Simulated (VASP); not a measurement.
Computed with r2SCAN meta-GGA, VASP's PBE PAW potentials (set 64) (plane waves; VASP).

A VASP calculation is set up with these files.

**KPOINTS**
```
Regular mesh
0
gamma
 18 18 18
0 0 0
```

### POSCAR
```
Co
1
   -0.0000000000     1.7542734462     1.7542734462
    1.7542734462    -0.0000000000     1.7542734462
    1.7542734462     1.7542734462    -0.0000000000
Co
1
Direct
  0.0000000000   0.0000000000   0.0000000000
```

**INCAR**
```
LCHARG = F
LWAVE = F
LREAL = F   ! projection in real space or not
LMAXMIX = 4   ! l cut-off of mixed one-centre charges
ALGO = Normal   ! blocked Davidson
NELM = 100   ! most electronic steps
LORBIT = 11   ! lm-projected
SIGMA = 0.05   ! width (eV)
ISIF = 2   ! forces and stress, cell fixed
EDIFF = 1E-6
METAGGA = R2SCAN
PREC = Accurate
ISMEAR = 0
ENCUT = 400   ! plane-wave cut-off (eV)
ISPIN = 2   ! spin-polarised
LMIXTAU = T
LASPH = T
SYSTEM = Co
```

POTCAR, in this order: Co (PBE.64 set). Program: vasp_std. The INCAR's line for the spin-polarised start is left out here.

The resulting files:

**OUTCAR**
```
 ion  position               nearest neighbor table
   1  0.000  0.000  0.000-
  LATTYP: Found a face centered cubic cell.
 ALAT       =     3.5085468924
 Subroutine PRICEL returns:
 Original cell was already a primitive cell.
 Subroutine GETGRP returns: Found 48 space group operations
The static configuration has the point symmetry O_h .
The dynamic configuration has the point symmetry O_h .
The overall configuration has the point symmetry O_h .
 Subroutine INISYM returns: Found 48 space group operations
 Subroutine IBZKPT returns following result:
 Found    195 irreducible k-points:

 Following reciprocal coordinates:
            Coordinates               Weight
  0.000000  0.000000  0.000000      1.000000
  0.055556  0.000000  0.000000      8.000000
  0.111111  0.000000  0.000000      8.000000
  0.166667  0.000000  0.000000      8.000000
  0.222222  0.000000  0.000000      8.000000
  0.277778  0.000000  0.000000      8.000000
  0.333333  0.000000  0.000000      8.000000
  0.388889  0.000000  0.000000      8.000000
  0.444444  0.000000  0.000000      8.000000
  0.500000  0.000000  0.000000      4.000000
  0.055556  0.055556  0.000000      6.000000
  0.111111  0.055556  0.000000     24.000000
  0.166667  0.055556  0.000000     24.000000
  0.222222  0.055556  0.000000     24.000000
  0.277778  0.055556  0.000000     24.000000
  0.333333  0.055556  0.000000     24.000000
  0.388889  0.055556  0.000000     24.000000
  0.444444  0.055556  0.000000     24.000000
  0.500000  0.055556  0.000000     24.000000
 -0.444444  0.055556  0.000000     24.000000
 -0.388889  0.055556  0.000000     24.000000
 -0.333333  0.055556  0.000000     24.000000
 -0.277778  0.055556  0.000000     24.000000
 -0.222222  0.055556  0.000000     24.000000
...
```

**OSZICAR**
```
       N       E                     dE             d eps       ncg     rms          rms(c)
DAV:   1     0.970430460261E+01    0.97043E+01   -0.36425E+03  7116   0.998E+02
DAV:   2    -0.153202317222E+02   -0.25025E+02   -0.23806E+02  7113   0.143E+02
DAV:   3    -0.157147225173E+02   -0.39449E+00   -0.39365E+00  8134   0.240E+01
DAV:   4    -0.157213515496E+02   -0.66290E-02   -0.66278E-02  8573   0.263E+00
DAV:   5    -0.157215584825E+02   -0.20693E-03   -0.20693E-03  8760   0.368E-01    0.125E+01
DAV:   6    -0.134689793389E+02    0.22526E+01   -0.29519E+01  7470   0.886E+01    0.798E+00
DAV:   7    -0.132296084009E+02    0.23937E+00   -0.54140E+00  7527   0.316E+01    0.399E+00
DAV:   8    -0.132325338418E+02   -0.29254E-02   -0.27843E-02  9033   0.172E+00    0.171E+00
DAV:   9    -0.132257866563E+02    0.67472E-02   -0.65379E-02  8119   0.308E+00    0.557E-01
DAV:  10    -0.132327119914E+02   -0.69253E-02   -0.55851E-02  8595   0.217E+00    0.303E-01
DAV:  11    -0.132347406082E+02   -0.20286E-02   -0.12472E-02  8162   0.115E+00    0.221E-01
DAV:  12    -0.132362279779E+02   -0.14874E-02   -0.28047E-02  7800   0.143E+00    0.116E-01
DAV:  13    -0.132363084405E+02   -0.80463E-04   -0.30166E-04  7356   0.190E-01    0.512E-02
DAV:  14    -0.132363368919E+02   -0.28451E-04   -0.13613E-03  7473   0.358E-01    0.160E-02
DAV:  15    -0.132363448646E+02   -0.79727E-05   -0.59566E-05  8880   0.798E-02    0.107E-02
DAV:  16    -0.132363476378E+02   -0.27732E-05   -0.76310E-05  7322   0.827E-02    0.413E-03
DAV:  17    -0.132363473518E+02    0.28605E-06   -0.21832E-06  3818   0.164E-02
   1 F= -.13236347E+02 E0= -.13235709E+02  d E =-.127706E-02  mag=     1.8150
```

File OUTCAR:
```
------------------------ aborting loop because EDIFF is reached ----------------------------------------
  FORCE on cell =-STRESS in cart. coord.  units (eV):
  Direction    XX          YY          ZZ          XY          YZ          ZX
  --------------------------------------------------------------------------------------
  Total        0.0030832      0.0030832      0.0030832      0.0000000      0.0000000     -0.0000000
  in kB        0.4575026      0.4575026      0.4575026      0.0000000      0.0000000     -0.0000000
  external PRESSURE =       0.4575026 kB  Pullay stress =       0.0000000 kB
  volume of cell :       10.80
      direct lattice vectors                 reciprocal lattice vectors
     0.000000000  1.754273446  1.754273446    -0.285018280  0.285018280  0.285018280
     1.754273446  0.000000000  1.754273446     0.285018280 -0.285018280  0.285018280
     1.754273446  1.754273446  0.000000000     0.285018280  0.285018280 -0.285018280
 POSITION                                       TOTAL-FORCE (eV/Angst)
 -----------------------------------------------------------------------------------
      0.00000      0.00000      0.00000         0.000000      0.000000     -0.000000
 -----------------------------------------------------------------------------------
    total drift:                                0.000000      0.000000      0.000000
  FREE ENERGIE OF THE ION-ELECTRON SYSTEM (eV)
  ---------------------------------------------------
  free  energy   TOTEN  =       -13.2363473518 eV

  energy  without entropy=      -13.2350702879  energy(sigma->0) =      -13.23570882

 total charge

# of ion       s       p       d       tot
------------------------------------------
    1        0.514   0.570   7.217   8.301

 magnetization (x)

# of ion       s       p       d       tot
------------------------------------------
    1       -0.002  -0.060   1.931   1.869
```
(Selected blocks of OUTCAR.)

File OUTCAR:
```
 val. band max:       10.6634932666   @ k =   0.2778   0.2222   0.0000

 cond. band min:      10.6702257880   @ k =  -0.2778   0.2778   0.0556


 Fermi energy:        10.6666618184

 spin component 1

 k-point     1 :       0.0000    0.0000    0.0000
  band No.  band energies     occupation
      1       0.9556      1.00000
      2       7.1650      1.00000
      3       7.1650      1.00000
      4       7.1650      1.00000
      5       7.8363      1.00000
      6       7.8363      1.00000
      7      34.2777      0.00000
      8      38.7959      0.00000
      9      38.7968      0.00000

 k-point     2 :       0.0556    0.0000    0.0000
  band No.  band energies     occupation
      1       1.0832      1.00000
      2       7.1308      1.00000
      3       7.1951      1.00000
      4       7.1952      1.00000
      5       7.8245      1.00000
      6       7.8246      1.00000
      7      33.9693      0.00000
      8      37.2017      0.00000
      9      38.5278      0.00000

 k-point     3 :       0.1111    0.0000    0.0000
  band No.  band energies     occupation
      1       1.4590      1.00000
      2       7.0393      1.00000
      3       7.2633      1.00000
      4       7.2635      1.00000
      5       7.8104      1.00000
      6       7.8105      1.00000
      7      32.3989      0.00000
      8      35.7559      0.00000
      9      37.9894      0.00000

 k-point     4 :       0.1667    0.0000    0.0000
  band No.  band energies     occupation
      1       2.0582      1.00000
      2       6.9262      1.00000
      3       7.2954      1.00000
      4       7.2957      1.00000
      5       7.8662      1.00000
      6       7.8664      1.00000
      7      29.7277      0.00000
      8      35.2273      0.00000
      9      37.4528      0.00000

 k-point     5 :       0.2222    0.0000    0.0000
  band No.  band energies     occupation
      1       2.8241      1.00000
...
```

The run has a spin-polarised start.

The structure comes from a computed database's Co entry (Fm-3m); how it stands against other phases isn't given here. It was relaxed first.
